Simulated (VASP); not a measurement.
Cost and result of VASP (PAW) for the band gap of PbO (litharge). Gaps are without spin-orbit coupling. Each level names its cell: its own relaxed one, PBE's, or the starting one. A gap is the smallest over the k-mesh and a band path; hybrids may have named points in place of the path, and GW has the mesh alone. The cost counts the self-consistent run with its band path or extra points (for GW, with the PBE run and the diagonalisation ahead of it), each on the mesh and cut-off of its row, so the ratios hold those differences too. With PBE it took about 4 core-minutes. Times come from single runs on busy shared machines, so they are rough: good to a factor of about 2.

Without a dispersion term in the relaxation, distances and binding between the weakly bound layers, chains or molecules are unreliable, and so is what depends on them. Unless said otherwise, spin-orbit coupling is left out, though it shifts the bands of the heavy elements here.

```json
[
 {"level": "PW91 (own cell)", "k-mesh": "6×6×5", "cut-off (eV)": "520", "band gap (eV)": "1.64", "cost over PBE": "within a factor of 2"},
 {"level": "LDA (own cell)", "k-mesh": "6×6×5", "cut-off (eV)": "520", "band gap (eV)": "1.00", "cost over PBE": "within a factor of 2"},
 {"level": "PBE-D3 (zero damping) (own cell)", "k-mesh": "6×6×5", "cut-off (eV)": "520", "band gap (eV)": "1.34", "cost over PBE": "within a factor of 2"},
 {"level": "PBE (own cell)", "k-mesh": "6×6×5", "cut-off (eV)": "520", "band gap (eV)": "1.68", "cost over PBE": "reference"},
 {"level": "r2SCAN (own cell)", "k-mesh": "6×6×5", "cut-off (eV)": "520", "band gap (eV)": "(withheld)", "cost over PBE": "(withheld)"}
]
```

Question: Some entries are withheld; supply them.

Answer: 
- r2SCAN (own cell), band gap (eV): 1.77
- r2SCAN (own cell), cost over PBE: about 3 times

Left out are levels that failed, ran on another kind of processor or have no fit band path; at most nine are shown.

The compound is PbO in the litharge structure.
